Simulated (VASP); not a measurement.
Level of theory: PBE GGA with D3 dispersion (Becke-Johnson damping), VASP's PBE PAW potentials (set 64) (plane waves; VASP).

VASP ran on this input.

**INCAR**
```
SYSTEM = Au
PREC = Accurate
ENCUT = 520
EDIFF = 1E-7
NELM = 100
ALGO = Normal
LREAL = .FALSE.
LASPH = .TRUE.
ISMEAR = 0
SIGMA = 0.05
GGA = PE
IVDW = 12
LMAXMIX = 6
LWAVE = .FALSE.
LCHARG = .FALSE.
LORBIT = 11
ICHARG = 11
```

**KPOINTS**
```
k-points along high-symmetry lines
15
Line-mode
Reciprocal
  0.000000   0.000000   0.000000 ! GAMMA
  0.500000   0.000000   0.500000 ! X

  0.500000   0.000000   0.500000 ! X
  0.625000   0.250000   0.625000 ! U

  0.375000   0.375000   0.750000 ! K
  0.000000   0.000000   0.000000 ! GAMMA

  0.000000   0.000000   0.000000 ! GAMMA
  0.500000   0.500000   0.500000 ! L

  0.500000   0.500000   0.500000 ! L
  0.500000   0.250000   0.750000 ! W

  0.500000   0.250000   0.750000 ! W
  0.500000   0.000000   0.500000 ! X
```

### POSCAR
```
Au
1.0
  0.0000000000   2.0497931778   2.0497931778
  2.0497931778   0.0000000000   2.0497931778
  2.0497931778   2.0497931778   0.0000000000
Au
1
Cartesian
  0.0000000000   0.0000000000   0.0000000000
```

POTCAR, in this order: Au (PBE.64 set). Program: vasp_std. Read from the step before: CHGCAR.

The run wrote:

**OSZICAR**
```
       N       E                     dE             d eps       ncg     rms          rms(c)
DAV:   1     0.458542939107E+02    0.45854E+02   -0.58741E+03  1748   0.108E+03
DAV:   2    -0.299737801590E+01   -0.48852E+02   -0.45147E+02  1661   0.202E+02
DAV:   3    -0.334833016080E+01   -0.35095E+00   -0.35077E+00  2005   0.185E+01
DAV:   4    -0.334931726117E+01   -0.98710E-03   -0.98707E-03  1802   0.952E-01
DAV:   5    -0.334932452715E+01   -0.72660E-05   -0.72661E-05  1850   0.767E-02
DAV:   6    -0.334932460353E+01   -0.76384E-07   -0.75388E-07  1858   0.717E-03
   1 F= -.40074698E+01 E0= -.40074667E+01  d E =-.620711E-05
```

OUTCAR:
```
 val. band max:       10.1213427111   @ k =   0.5000   0.4286   0.5714

 cond. band min:      10.3485413274   @ k =   0.5000   0.0000   0.5000



 k-point     1 :       0.0000    0.0000    0.0000
  band No.  band energies     occupation
      1      -0.4463      2.00000
      2       4.6607      2.00000
      3       4.6607      2.00000
      4       4.6607      2.00000
      5       6.1469      2.00000
      6       6.1469      2.00000
      7      23.8331      0.00000
      8      27.7720      0.00000
      9      27.7720      0.00000

 k-point     2 :       0.0357    0.0000    0.0357
  band No.  band energies     occupation
      1      -0.3872      2.00000
      2       4.6301      2.00000
      3       4.6870      2.00000
      4       4.6870      2.00000
      5       6.1141      2.00000
      6       6.1600      2.00000
      7      23.9049      0.00000
      8      27.5450      0.00000
      9      27.7375      0.00000

 k-point     3 :       0.0714    0.0000    0.0714
  band No.  band energies     occupation
      1      -0.2112      2.00000
      2       4.5407      2.00000
      3       4.7656      2.00000
      4       4.7656      2.00000
      5       6.0192      2.00000
      6       6.1985      2.00000
      7      24.1155      0.00000
      8      27.0362      0.00000
      9      27.6081      0.00000

 k-point     4 :       0.1071    0.0000    0.1071
  band No.  band energies     occupation
      1       0.0766      2.00000
      2       4.4000      2.00000
      3       4.8955      2.00000
      4       4.8955      2.00000
      5       5.8720      2.00000
      6       6.2611      2.00000
      7      24.4518      0.00000
      8      26.4885      0.00000
      9      27.3143      0.00000

 k-point     5 :       0.1429    0.0000    0.1429
  band No.  band energies     occupation
      1       0.4662      2.00000
      2       4.2186      2.00000
      3       5.0747      2.00000
      4       5.0747      2.00000
...
```

The density is held fixed in this step, so its total energy and stress have no physical meaning. Unless said otherwise, spin-orbit coupling is left out, though it shifts the bands of the heavy elements here.

Au in the fcc structure is a metal. The "val. band max" and "cond. band min" above are only the highest state filled and the lowest left empty when the electrons are spread over the k-points of the path alone, so the space between them is no band gap, and they don't give the metal's Fermi level, which has to come from the run on a uniform mesh. It was relaxed first.
